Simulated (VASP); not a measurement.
All values below come from PBEsol GGA, VASP's PBE PAW potentials (set 64) (plane waves; VASP).

A VASP calculation is set up with these files.

INCAR:
```
SYSTEM = SmNi5
PREC = Accurate; ENCUT = 300; LREAL = .FALSE.
LASPH = .TRUE.
EDIFF = 1E-6; NELM = 100; ALGO = Normal
LMAXMIX = 6
ISMEAR = 0; SIGMA = 0.05
GGA = PS
MAGMOM = 5*2.0 5.0
ISPIN = 2
ISIF = 2
LWAVE = .FALSE.; LCHARG = .FALSE.; LORBIT = 11
```

KPOINTS:
```
kpoints
0
gamma
  4 4 4
```

**POSCAR**
```
SmNi5
1
    4.9220000000     0.0000000000     0.0000000000
   -2.4610000000     4.2625770000     0.0000000000
    0.0000000000     0.0000000000     3.9600000000
Ni Sm
5 1
Direct
  0.3333330000   0.6666670000   0.0000000000
  0.6666670000   0.3333330000   0.0000000000
  0.5000000000   0.0000000000   0.5000000000
  0.5000000000   0.5000000000   0.5000000000
  0.0000000000   0.5000000000   0.5000000000
  0.0000000000   0.0000000000   0.0000000000
```

POTCAR, in this order: Ni Sm (PBE.64 set). Program: vasp_std.

Question: What will the output report for the number of irreducible k-points (NKPTS), largest plane-wave count, number of space-group operations, FFT grid (NGX, NGY, NGZ)?

Answer: 
```yaml
number of irreducible k-points (NKPTS): 12
largest_plane_wave_count: 997
number_of_space_group_operations: 24
FFT grid (NGX, NGY, NGZ): 28 × 28 × 24
```

The structure comes from a measured SmNi5 entry of the Crystallography Open Database, whose conditions weren't checked. The cell was not relaxed at this level. The k-mesh is coarse (spacing up to 0.40 per Å, 2π included), so energies and moments from this run may not be converged in it; the counts above are fixed by the setup. The run is one of a series of settings (KPOINTS 4×4×4 Γ-centred mesh against the base run), some of them coarse on purpose.
